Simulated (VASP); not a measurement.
Level of theory: HSE06 screened hybrid (exact exchange on a k-mesh reduced by 3x3x1), VASP's PBE PAW potentials (set 64) (plane waves; VASP 6.6.1).

VASP input:

**KPOINTS**
```
Automatic mesh
0
Gamma
12 12 1
0 0 0
```

### INCAR
```
SYSTEM = CdI2 monolayer
PREC = Normal
ENCUT = 400
EDIFF = 1E-5
NELM = 50
ALGO = Normal
LREAL = .FALSE.
LASPH = .TRUE.
ISMEAR = 0
SIGMA = 0.05
GGA = PE
LMAXMIX = 4
LWAVE = .FALSE.
LCHARG = .FALSE.
NELMIN = 4
HFSCREEN = 0.2
AEXX = 0.25
LHFCALC = .TRUE.
PRECFOCK = Fast
ISYM = 3
ISIF = 0
LVHAR = .TRUE.
NKREDX = 3
NKREDY = 3
```

POSCAR:
```
CdI2 monolayer
4.3343460
  1.0000000456   0.0000000000   0.0000000000
 -0.5000000228   0.8660254835   0.0000000000
  0.0000000000   0.0000000000   4.9596748308
I Cd
2 1
Direct
  0.6666670000   0.3333330000   0.4200363127
  0.3333330000   0.6666670000   0.5799636873
  1.0000000000   0.0000000000   0.5000000000
```

POTCAR, in this order: I Cd (PBE.64 set). Program: vasp_std. Read from the step before: WAVECAR.

Exact exchange is summed on a reduced mesh (NKRED).

Q: Estimate the energy per atom (σ→0).

A: 
The energy per atom (σ→0) is -2.372 eV/atom.

File OSZICAR:
```
...
DAV:   2    -0.712007129472E+01   -0.86262E-02   -0.44590E-02   753   0.202E+00    0.324E+00
DAV:   3    -0.711726550028E+01    0.28058E-02   -0.40174E-03   818   0.605E-01    0.192E+00
DAV:   4    -0.711650897830E+01    0.75652E-03   -0.10138E-03   835   0.262E-01    0.113E+00
DAV:   5    -0.711632082922E+01    0.18815E-03   -0.22746E-04   832   0.118E-01    0.660E-01
DAV:   6    -0.711626480319E+01    0.56026E-04   -0.46058E-05   715   0.553E-02    0.386E-01
DAV:   7    -0.711624905676E+01    0.15746E-04   -0.12643E-05   615   0.287E-02    0.222E-01
DAV:   8    -0.711624635398E+01    0.27028E-05   -0.65325E-06   672   0.191E-02
   1 F= -.71162464E+01 E0= -.71162464E+01  d E =-.661190E-12
```

The cell is a sheet with vacuum, built from CdI2 (1T layered). The cell's shape comes from a PBE relaxation.
